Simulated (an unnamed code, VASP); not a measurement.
## Two plane-wave programs on NiIrO2 (a cell with a defect)

File INCAR:

```
SYSTEM = NiIrO2
ALGO = Fast
EDIFF = 1E-6
ENCUT = 520
GGA = PE
ISIF = 2
ISMEAR = -1
LASPH = .TRUE.
LCHARG = .FALSE.
LDAU = .TRUE.
LDAUJ = 0 0 0
LDAUL = 2 -1 -1
LDAUPRINT = 1
LDAUTYPE = 2
LDAUU = 1.32 0 0
LMAXMIX = 4
LREAL = .FALSE.
LWAVE = .FALSE.
NBANDS = 24
NELM = 150
PREC = Accurate
SIGMA = 0.1
```

File KPOINTS:

```
k-points
0
G
  5 5 5
  0 0 0
```

File POSCAR:

```
NiIrO2
1.0
    3.5589930000      0.0240870000      0.0060970000
    0.0240870000      3.5273010000     -0.0315270000
    0.0060970000     -0.0315270000      3.5651980000
Ni Ir O
1 1 2
Direct
    0.5168030000      0.4975010000      0.5177930000
    0.9933620000      0.9890010000      0.0178270000
    0.9925490000      0.4993870000      0.0104570000
    0.0074750000      0.9894920000      0.5176300000
```

Input for the unnamed code:

```yaml
crystal:
  lattice:
    - [3.558993, 0.024087, 0.006097]
    - [0.024087, 3.527301, -0.031527]
    - [0.006097, -0.031527, 3.565198]
  atoms:
    - { symbol: Ni, position: [0.516803, 0.497501, 0.517793] }
    - { symbol: Ir, position: [0.993362, 0.989001, 0.017827] }
    - { symbol: O, position: [0.992549, 0.499387, 0.010457] }
    - { symbol: O, position: [0.007475, 0.989492, 0.51763] }
kpoints:
  mp_grid: { grid: [5, 5, 5], shift: [0.0, 0.0, 0.0] }
magnetization:
  spin_polarized: false
scf:
  occupations: { method: fermi_dirac }
  lower_state_search: "off"
  max_iter: 200
hamiltonian:
  pseudopotentials: { kind: paw }
  xc: pbe
  hubbard:
    projectors: all-electron-ortho-atomic
    sites: [{ species: Ni, l: d, u_eff: 1.32 }]
basis:
  ecutwfc: 420
  fft_grid_basis: typed
output:
  forces: true
  stress: true
  eigenvalues: true
  bader: true
  populations: true
  elf: true
  write_potential: true
  volumetric_format: npy
  dos:
    e_range: [-12, 8]
    de: 0.05
    projected: { site_lists: { Ir: [Ir], Ni: [Ni], O: [O] } }
checkpoint:
  read: saved_state
```

Alike in both runs: task single point; functional PBE; k mesh 5 × 5 × 5; no spin polarisation; Hubbard terms Ni d U = 1.32 eV.

|  | VASP | unnamed code |
| --- | --- | --- |
| version | VASP 6.6.1 | unnamed code |
| potentials or method | VASP PAW PBE potentials, release 64 (Ni, Ir, O) | PAW plane waves |
| plane-wave cutoff (eV) | 520 | 420 |
| occupations | fermi-dirac, width 0.1 eV | fermi-dirac |
| valence electrons in the cell | 31 | 47 |

The unnamed code gave:

```
rms of the force components (eV/Å) : 1.168
```

Problem. Which values does VASP return?

Solution. rms of the force components (eV/Å): 1.249.

The programs project onto different local orbitals, so the same U acts differently. Atom by atom the forces differ by 0.082 eV/Å (rms over components). The two sets of potentials don't hold the same shells in valence. The unnamed code warned: «filled_band_counts_differ_across_k_points».

Caveats: an odd number of electrons without spin polarisation forces a metal; a magnetic or distorted state may lie lower; the run has no spin polarisation; U without spin polarisation on a metal has little footing. Spin-orbit coupling is left out, which matters for the levels of Ir. Spin polarisation is off, so any magnetic state and its effect on volume and gap are missing.
